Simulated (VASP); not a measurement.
Here is the system:

```
CELL_PARAMETERS angstrom
      0.00000     3.13345     3.13345
      3.13345     0.00000     3.13345
      3.13345     3.13345     0.00000
ATOMIC_POSITIONS crystal
  Sn 0.00000 0.00000 0.00000
  Sn 0.25000 0.25000 0.25000
```

Method: PBE GGA, VASP's PBE PAW potentials (set 64) (plane waves; VASP). Settings: 500 eV cut-off, 10×10×10 Γ-centred mesh, first-order Methfessel-Paxton smearing of 0.10 eV, potentials Sn_d.

Energy and stress use the plane-wave basis of the starting cell.

Task: The ions, cell shape and volume at an external pressure of 20.0 GPa are relaxed. What does this cell relax into?

Result: 
```
CELL_PARAMETERS angstrom
      0.00000     3.02928     3.02928
      3.02928     0.00000     3.02928
      3.02928     3.02928     0.00000
ATOMIC_POSITIONS crystal
  Sn 0.00000 0.00000 0.00000
  Sn 0.25000 0.25000 0.25000
```
Space group Fd-3m (227), at a tolerance of 0.03 Å.

Task: How do energy and volume change from the first to the last step?

Result: The energy (σ→0) changes by +268.1 meV/atom and the volume by -9.6 %, in 4 ionic steps.

```csv
step,E(σ→0) (eV),max force (eV/Å),pressure (GPa),volume (Å³)
1,-7.3740,0.000,9.92,61.53
2,-4.7649,0.000,53.07,45.85
3,-6.8746,0.000,19.21,55.90
4,-6.8378,0.000,19.95,55.60
```

The compound is Sn in the diamond structure, grey tin, stable below 13 °C at ambient pressure. This run relaxes it under an external pressure of 20 GPa, where real tin has long turned into denser metallic phases, so the compressed diamond cell is hypothetical. Symmetry was kept, so distortions that lower it aren't found.
